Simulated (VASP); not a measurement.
## BaLiF$_{3}$ (space group Pm-3m): computed properties

These are PBEsol GGA, VASP's PBE PAW potentials (set 64) (plane waves; VASP) values and carry that method's errors.

```
Quantity                                                                                                           Value
---------------------------------------------  -------------------------------------------------------------------------
space group                                                                                                  Pm-3m (221)
cell                                           a = 3.972 Å, b = 3.972 Å, c = 3.972 Å, α = 90.00°, β = 90.00°, γ = 90.00°
volume per atom                                                                                            12.53 Å³/atom
band gap (over mesh and band path)                                                                               6.52 eV
smallest direct gap (over mesh and band path)                                                                    6.52 eV
band-edge character                                                                                       direct, Γ to Γ
density                                                                                                       5.33 g/cm³
mean ε∞ (DFPT)                                                                                                      2.66
mean ε∞ (independent particles)                                                                                     2.74
```

```
BaLiF3
1.0
    3.97210     0.00000     0.00000
    0.00000     3.97210     0.00000
    0.00000     0.00000     3.97210
Ba Li F
1 1 3
Direct
  0.00000   0.00000   0.00000
  0.50000   0.50000   0.50000
  0.00000   0.50000   0.50000
  0.50000   0.00000   0.50000
  0.50000   0.50000   0.00000
```

Unless said otherwise, spin-orbit coupling is left out, though it shifts the bands of the heavy elements here.

The structure comes from a computed database's BaLiF3 entry (Pm-3m); how it stands against other phases isn't given here. It was relaxed first. Symmetry was kept, so distortions that lower it aren't found.
